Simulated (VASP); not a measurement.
Output of a VASP run:

File OUTCAR:
```
 ion  position               nearest neighbor table
   1  0.000  0.000  0.000-   2 2.40   3 2.40   3 2.40   2 2.40   3 2.40   2 2.40
   2  0.333  0.667  0.229-   1 2.40   1 2.40   1 2.40
   3  0.667  0.333  0.771-   1 2.40   1 2.40   1 2.40
  LATTYP: Found a hexagonal cell.
 ALAT       =     3.3502141945
 C/A-ratio  =     1.8539966444
 Subroutine PRICEL returns:
 Original cell was already a primitive cell.
 Subroutine GETGRP returns: Found 12 space group operations
The static configuration has the point symmetry D_3d.
The dynamic configuration has the point symmetry D_3d.
 Subroutine INISYM returns: Found 12 space group operations
 Subroutine IBZKPT returns following result:
 Found     68 irreducible k-points:

 Following reciprocal coordinates:
            Coordinates               Weight
  0.000000  0.000000  0.000000      1.000000
  0.090909  0.000000  0.000000      6.000000
  0.181818  0.000000  0.000000      6.000000
  0.272727  0.000000  0.000000      6.000000
  0.363636  0.000000  0.000000      6.000000
  0.454545  0.000000  0.000000      6.000000
  0.090909  0.090909  0.000000      6.000000
  0.181818  0.090909  0.000000     12.000000
  0.272727  0.090909  0.000000     12.000000
  0.363636  0.090909  0.000000     12.000000
  0.454545  0.090909  0.000000      6.000000
  0.181818  0.181818  0.000000      6.000000
  0.272727  0.181818  0.000000     12.000000
  0.363636  0.181818  0.000000     12.000000
  0.272727  0.272727  0.000000      6.000000
  0.363636  0.272727  0.000000      6.000000
  0.000000  0.000000  0.200000      2.000000
  0.090909  0.000000  0.200000      6.000000
  0.000000  0.090909  0.200000      6.000000
  0.181818  0.000000  0.200000      6.000000
  0.000000  0.181818  0.200000      6.000000
  0.272727  0.000000  0.200000      6.000000
  0.000000  0.272727  0.200000      6.000000
  0.363636  0.000000  0.200000      6.000000
  0.000000  0.363636  0.200000      6.000000
  0.454545  0.000000  0.200000      6.000000
  0.000000  0.454545  0.200000      6.000000
  0.090909  0.090909  0.200000     12.000000
  0.181818  0.090909  0.200000     12.000000
 -0.090909  0.272727  0.200000     12.000000
  0.272727  0.090909  0.200000     12.000000
 -0.090909  0.363636  0.200000     12.000000
  0.363636  0.090909  0.200000     12.000000
 -0.090909  0.454545  0.200000     12.000000
  0.454545  0.090909  0.200000     12.000000
  0.181818  0.181818  0.200000     12.000000
  0.272727  0.181818  0.200000     12.000000
 -0.181818  0.454545  0.200000     12.000000
  0.363636  0.181818  0.200000     12.000000
 -0.181818 -0.454545  0.200000     12.000000
   k-points           NKPTS =     68   k-points in BZ     NKDIM =     68   number of bands    NBANDS=     16
   number of dos      NEDOS =    301   number of ions     NIONS =      3
   total plane-waves  NPLWV =  37632
   dimension x,y,z NGX =    28 NGY =   28 NGZ =   48
   dimension x,y,z NGXF=    56 NGYF=   56 NGZF=   96
   ions per type =               1   2
   PREC   = accura    normal or accurate (medium, high low for compatibility)
   ISTART =      0    job   : 0-new  1-cont  2-samecut
   ICHARG =      2    charge: 1-file 2-atom 10-const
   ISPIN  =      1    spin polarized calculation?
   LNONCOLLINEAR =      F non collinear calculations
   LSORBIT =      F    spin-orbit coupling
   INIWAV =      1    electr: 0-lowe 1-rand  2-diag
   ENCUT  =  520.0 eV  38.22 Ry    6.18 a.u.   6.23  6.23 11.55*2*pi/ulx,y,z
   NELM   =    100;   NELMIN=  2; NELMDL= -5     # of ELM steps
   EDIFF  = 0.1E-06   stopping-criterion for ELM
   LREAL  =      F    real-space projection
   NLSPLINE    = F    spline interpolate recip. space projectors
   LMAXMIX     =    4 max onsite mixed and CHGCAR
   VOSKOWN=      0    Vosko Wilk Nusair interpolation
   EDIFFG = -.1E-01   stopping-criterion for IOM
   NSW    =     30    number of steps for IOM
...
```

OSZICAR:
```
       N       E                     dE             d eps       ncg     rms          rms(c)
DAV:   1     0.207726402771E+03    0.20773E+03   -0.11894E+04  2176   0.150E+03
DAV:   2    -0.125579931877E+01   -0.20898E+03   -0.20675E+03  2376   0.376E+02
DAV:   3    -0.232942479486E+02   -0.22038E+02   -0.21722E+02  3520   0.110E+02
DAV:   4    -0.239108700537E+02   -0.61662E+00   -0.61632E+00  2816   0.188E+01
DAV:   5    -0.239354946089E+02   -0.24625E-01   -0.24623E-01  3472   0.325E+00    0.154E+01
DAV:   6    -0.213528051014E+02    0.25827E+01   -0.37003E+01  2952   0.524E+01    0.107E+01
DAV:   7    -0.206302817716E+02    0.72252E+00   -0.17632E+01  3080   0.313E+01    0.569E+00
DAV:   8    -0.204330988829E+02    0.19718E+00   -0.36080E+00  2688   0.157E+01    0.261E+00
DAV:   9    -0.203761283140E+02    0.56971E-01   -0.41969E-01  2760   0.549E+00    0.669E-01
DAV:  10    -0.203756706010E+02    0.45771E-03   -0.32626E-02  2824   0.154E+00    0.319E-01
DAV:  11    -0.203776079313E+02   -0.19373E-02   -0.20425E-02  3008   0.108E+00    0.327E-01
DAV:  12    -0.203759234547E+02    0.16845E-02   -0.83839E-03  3008   0.691E-01    0.807E-02
DAV:  13    -0.203759387854E+02   -0.15331E-04   -0.27408E-04  2552   0.130E-01    0.351E-02
DAV:  14    -0.203759240526E+02    0.14733E-04   -0.12615E-04  3368   0.716E-02    0.148E-02
DAV:  15    -0.203759277201E+02   -0.36675E-05   -0.80346E-06  2400   0.233E-02    0.992E-03
DAV:  16    -0.203759277186E+02    0.14720E-08   -0.41643E-06  3304   0.138E-02    0.563E-03
DAV:  17    -0.203759276182E+02    0.10044E-06   -0.33230E-07  2304   0.485E-03    0.216E-03
DAV:  18    -0.203759275778E+02    0.40327E-07   -0.54313E-08  1448   0.167E-03
   1 F= -.20375928E+02 E0= -.20375941E+02  d E =-.203759E+02
       N       E                     dE             d eps       ncg     rms          rms(c)
DAV:   1    -0.203760109978E+02   -0.83380E-04   -0.28493E-03  2392   0.649E-01    0.496E-02
DAV:   2    -0.203759777856E+02    0.33212E-04   -0.52820E-04  2520   0.169E-01    0.415E-02
DAV:   3    -0.203759594038E+02    0.18382E-04   -0.19898E-04  2848   0.113E-01    0.198E-02
DAV:   4    -0.203759523028E+02    0.71011E-05   -0.18695E-05  2776   0.354E-02    0.484E-03
DAV:   5    -0.203759521979E+02    0.10486E-06   -0.16789E-06  2624   0.105E-02    0.239E-03
DAV:   6    -0.203759522047E+02   -0.67839E-08   -0.13205E-07  1832   0.297E-03
   2 F= -.20375952E+02 E0= -.20375970E+02  d E =-.246269E-04
```

File OUTCAR:
```
------------------------ aborting loop because EDIFF is reached ----------------------------------------
  FORCE on cell =-STRESS in cart. coord.  units (eV):
  Direction    XX          YY          ZZ          XY          YZ          ZX
  --------------------------------------------------------------------------------------
  Total        0.0287007      0.0287007      0.0144159     -0.0000000     -0.0000000      0.0000000
  in kB        0.7616332      0.7616334      0.3825559     -0.0000000     -0.0000000      0.0000000
  external PRESSURE =       0.6352742 kB  Pullay stress =       0.0000000 kB
  volume of cell :       60.38
      direct lattice vectors                 reciprocal lattice vectors
     1.675576462 -2.902183918 -0.000000000     0.298404765 -0.172284050  0.000000000
     1.675576462  2.902183918  0.000000000     0.298404765  0.172284050  0.000000000
    -0.000000000 -0.000000000  6.207805401     0.000000000 -0.000000000  0.161087524
  FREE ENERGIE OF THE ION-ELECTRON SYSTEM (eV)
  ---------------------------------------------------
  free  energy   TOTEN  =       -20.3759522047 eV

  energy  without entropy=      -20.3760053895  energy(sigma->0) =      -20.37596993

 reached required accuracy - stopping structural energy minimisation
```
(Selected blocks of OUTCAR.)

**POSCAR**
```
TiS2
1
    1.6751069443    -2.9013706889     0.0000000000
    1.6751069443     2.9013706889     0.0000000000
    0.0000000000     0.0000000000     6.2112858746
Ti S
1 2
Direct
  0.0000000000   0.0000000000   0.0000000000
  0.3333330000   0.6666670000   0.2294152311
  0.6666670000   0.3333330000   0.7705847689
```

### Question
Reconstruct the remaining input files.

### Answer
This is not unique; one that fits is the input of the run itself, AM05 GGA, plane waves, VASP's PBE PAW potentials (set 64).

### INCAR
```
SYSTEM = TiS2
PREC = Accurate; ENCUT = 520; LREAL = .FALSE.
LASPH = .TRUE.
EDIFF = 1E-7; NELM = 100; ALGO = Normal
LMAXMIX = 4
ISMEAR = 1; SIGMA = 0.1
GGA = AM
IBRION = 2; NSW = 30; ISIF = 4
EDIFFG = -0.01
LWAVE = .FALSE.; LCHARG = .FALSE.
```

KPOINTS:
```
K-points
0
gamma
11 11 5
```

POTCAR, in this order: Ti_sv S (PBE.64 set). Program: vasp_std.

Without a dispersion term in the relaxation, distances and binding between the weakly bound layers, chains or molecules are unreliable, and so is what depends on them.

The compound is TiS2 in the 1T layered structure. This run relaxes it. Symmetry was kept, so distortions that lower it aren't found.
